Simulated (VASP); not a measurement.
All values below come from PBE GGA with D4 dispersion, VASP's PBE PAW potentials (set 64) (plane waves; VASP).

The input files of a VASP run:

**INCAR**
```
ALGO  =  Normal
EDIFF  =  1E-6
EDIFFG  =  -0.01
ENCUT  =  520
GGA  =  PE
IBRION  =  2
ISIF  =  3
ISMEAR  =  1
IVDW  =  13
LASPH  =  .TRUE.
LCHARG  =  .FALSE.
LMAXMIX  =  6
LREAL  =  .FALSE.
LWAVE  =  .FALSE.
NELM  =  100
NSW  =  60
PREC  =  Accurate
SIGMA  =  0.1
SYSTEM  =  Eu
```

### POSCAR
```
Eu
1
   -2.1920666373     2.1920666373     2.1920666373
    2.1920666373    -2.1920666373     2.1920666373
    2.1920666373     2.1920666373    -2.1920666373
Eu
1
Direct
  1.0000000000   0.0000000000   1.0000000000
```

KPOINTS:
```
K-points
0
G
11 11 11
0 0 0
```

POTCAR, in this order: Eu_2 (PBE.64 set). Program: vasp_std.

Output of the run:

File OUTCAR:
```
 ion  position               nearest neighbor table
   1  0.000  0.000  0.000-
  LATTYP: Found a body centered cubic cell.
 ALAT       =     4.3841332746
 Subroutine PRICEL returns:
 Original cell was already a primitive cell.
 Subroutine GETGRP returns: Found 48 space group operations
The static configuration has the point symmetry O_h .
The dynamic configuration has the point symmetry O_h .
 Subroutine INISYM returns: Found 48 space group operations
 Subroutine IBZKPT returns following result:
 Found     56 irreducible k-points:

 Following reciprocal coordinates:
            Coordinates               Weight
  0.000000  0.000000  0.000000      1.000000
  0.090909  0.000000  0.000000     12.000000
  0.181818  0.000000  0.000000     12.000000
  0.272727  0.000000  0.000000     12.000000
  0.363636  0.000000  0.000000     12.000000
  0.454545  0.000000  0.000000     12.000000
  0.090909  0.090909  0.000000     24.000000
  0.181818  0.090909  0.000000     48.000000
  0.272727  0.090909  0.000000     48.000000
  0.363636  0.090909  0.000000     48.000000
  0.454545  0.090909  0.000000     24.000000
  0.181818  0.181818  0.000000     24.000000
  0.272727  0.181818  0.000000     48.000000
  0.363636  0.181818  0.000000     48.000000
  0.272727  0.272727  0.000000     24.000000
  0.363636  0.272727  0.000000     24.000000
  0.090909  0.090909  0.090909      8.000000
  0.181818  0.090909  0.090909     24.000000
  0.272727  0.090909  0.090909     24.000000
  0.363636  0.090909  0.090909     24.000000
 -0.090909  0.090909  0.090909      6.000000
  0.181818  0.181818  0.090909     24.000000
  0.272727  0.181818  0.090909     48.000000
  0.363636  0.181818  0.090909     24.000000
 -0.181818  0.181818  0.090909     24.000000
...
```

File OSZICAR:
```
       N       E                     dE             d eps       ncg     rms          rms(c)
DAV:   1     0.107000542437E+02    0.10700E+02   -0.38408E+03   912   0.825E+02
DAV:   2    -0.164795861379E+01   -0.12348E+02   -0.12197E+02  1304   0.115E+02
DAV:   3    -0.183260540014E+01   -0.18465E+00   -0.18296E+00  1128   0.991E+00
DAV:   4    -0.183585566785E+01   -0.32503E-02   -0.31132E-02  1536   0.188E+00
DAV:   5    -0.183586040594E+01   -0.47381E-05   -0.47377E-05  1152   0.538E-02    0.702E+00
DAV:   6    -0.184993218829E+01   -0.14072E-01   -0.15941E-03  1440   0.461E-01    0.418E+00
DAV:   7    -0.185817210168E+01   -0.82399E-02   -0.37779E-03  1320   0.664E-01    0.602E-02
DAV:   8    -0.185819702977E+01   -0.24928E-04   -0.12604E-04  1512   0.946E-02    0.196E-02
DAV:   9    -0.185820301402E+01   -0.59842E-05   -0.89122E-06  1400   0.257E-02    0.637E-03
DAV:  10    -0.185820283148E+01    0.18254E-06   -0.14136E-06  1032   0.959E-03
   1 F= -.20432663E+01 E0= -.20432870E+01  d E =-.204327E+01
       N       E                     dE             d eps       ncg     rms          rms(c)
DAV:   1    -0.185827573795E+01   -0.72724E-04   -0.20674E-02  1016   0.150E+00    0.127E-01
DAV:   2    -0.185762271178E+01    0.65303E-03   -0.65779E-04  1368   0.264E-01    0.683E-02
DAV:   3    -0.185734767833E+01    0.27503E-03   -0.82386E-04  1384   0.277E-01    0.323E-02
DAV:   4    -0.185734910272E+01   -0.14244E-05   -0.70718E-06  1208   0.242E-02    0.146E-02
DAV:   5    -0.185735077694E+01   -0.16742E-05   -0.17763E-06  1296   0.117E-02    0.131E-03
DAV:   6    -0.185735059831E+01    0.17864E-06   -0.42255E-08   496   0.200E-03
   2 F= -.20434385E+01 E0= -.20434784E+01  d E =-.172269E-03
       N       E                     dE             d eps       ncg     rms          rms(c)
DAV:   1    -0.185733440753E+01    0.16369E-04   -0.22303E-02  1016   0.156E+00    0.132E-01
DAV:   2    -0.185663024200E+01    0.70417E-03   -0.71178E-04  1368   0.276E-01    0.710E-02
DAV:   3    -0.185633412258E+01    0.29612E-03   -0.88816E-04  1384   0.288E-01    0.336E-02
DAV:   4    -0.185633561979E+01   -0.14972E-05   -0.77092E-06  1216   0.252E-02    0.149E-02
DAV:   5    -0.185633731069E+01   -0.16909E-05   -0.18882E-06  1296   0.121E-02    0.136E-03
DAV:   6    -0.185633712185E+01    0.18883E-06   -0.48360E-08   480   0.212E-03
   3 F= -.20435026E+01 E0= -.20435620E+01  d E =-.236310E-03
```

### OUTCAR
```
------------------------ aborting loop because EDIFF is reached ----------------------------------------
  Edisp (eV):   -0.18717
  FORCE on cell =-STRESS in cart. coord.  units (eV):
  Direction    XX          YY          ZZ          XY          YZ          ZX
  --------------------------------------------------------------------------------------
  Total       0.00072     0.00072     0.00072    -0.00000    -0.00000     0.00000
  in kB       0.02783     0.02783     0.02783    -0.00000    -0.00000     0.00000
  external pressure =        0.03 kB  Pullay stress =        0.00 kB
  volume of cell :       41.64
      direct lattice vectors                 reciprocal lattice vectors
    -2.183550197  2.183550197  2.183550197     0.000000000  0.228984889  0.228984889
     2.183550197 -2.183550197  2.183550197     0.228984889  0.000000000  0.228984889
     2.183550197  2.183550197 -2.183550197     0.228984889  0.228984889  0.000000000
 POSITION                                       TOTAL-FORCE (eV/Angst)
 -----------------------------------------------------------------------------------
      0.00000      0.00000     -0.00000         0.000000      0.000000      0.000000
 -----------------------------------------------------------------------------------
    total drift:                                0.000000     -0.000000      0.000000
  FREE ENERGIE OF THE ION-ELECTRON SYSTEM (eV)
  ---------------------------------------------------
  free  energy   TOTEN  =        -2.0435025806 eV

  energy  without entropy=       -2.0436807766  energy(sigma->0) =       -2.04356198

 reached required accuracy - stopping structural energy minimisation
```
(Selected blocks of OUTCAR.)

### CONTCAR
```
Eu
   1.00000000000000
    -2.1835501969268387    2.1835501969268387    2.1835501969268387
     2.1835501969268387   -2.1835501969268387    2.1835501969268387
     2.1835501969268387    2.1835501969268387   -2.1835501969268387
  Eu
     1
Direct
     0.0000000000000000    0.0000000000000000    0.0000000000000000
```

**OUTCAR**
```
 val. band max:        1.9500039587   @ k =  -0.3636   0.4545   0.2727

 cond. band min:       2.0188669232   @ k =  -0.3636  -0.4545   0.1818


 Fermi energy:         1.9765550094

 k-point     1 :       0.0000    0.0000    0.0000
  band No.  band energies     occupation
      1     -16.5419      2.00000
      2     -16.5419      2.00000
      3     -16.5419      2.00000
      4      -1.9368      2.00000
      5       4.5574      0.00000
      6       4.5574      0.00000
      7       4.5574      0.00000
      8       6.3454      0.00000

 k-point     2 :       0.0909    0.0000    0.0000
  band No.  band energies     occupation
      1     -16.5875      2.00000
      2     -16.5558      2.00000
      3     -16.5421      2.00000
      4      -1.7370      2.00000
      5       4.3902      0.00000
      6       4.4558      0.00000
      7       4.7589      0.00000
      8       6.0919      0.00000

 k-point     3 :       0.1818    0.0000    0.0000
  band No.  band energies     occupation
      1     -16.7071      2.00000
      2     -16.5930      2.00000
      3     -16.5428      2.00000
      4      -1.1788      2.00000
      5       4.0001      0.00000
      6       4.0207      0.00000
      7       5.3516      0.00000
      8       5.9206      0.00000

 k-point     4 :       0.2727    0.0000    0.0000
  band No.  band energies     occupation
      1     -16.8579      2.00000
      2     -16.6411      2.00000
      3     -16.5438      2.00000
      4      -0.3961      2.00000
      5       3.4471     -0.00000
      6       3.5767     -0.00000
      7       6.1024      0.00000
      8       6.2970      0.00000

 k-point     5 :       0.3636    0.0000    0.0000
  band No.  band energies     occupation
      1     -16.9911      2.00000
      2     -16.6847      2.00000
      3     -16.5448      2.00000
      4       0.3440      2.00000
      5       3.1635     -0.00000
      6       3.2456     -0.00000
      7       6.3093      0.00000
...
```

The 4f electrons are frozen in the core of the lanthanide potential, so the 4f levels and their magnetism are missing. Eu is a metal: the printed band edges are only the levels of this k-mesh nearest the Fermi energy, not a real gap.

The compound is Eu in the bcc structure. This run relaxes it. Symmetry was kept, so distortions that lower it aren't found. The start is the result of an earlier pass.
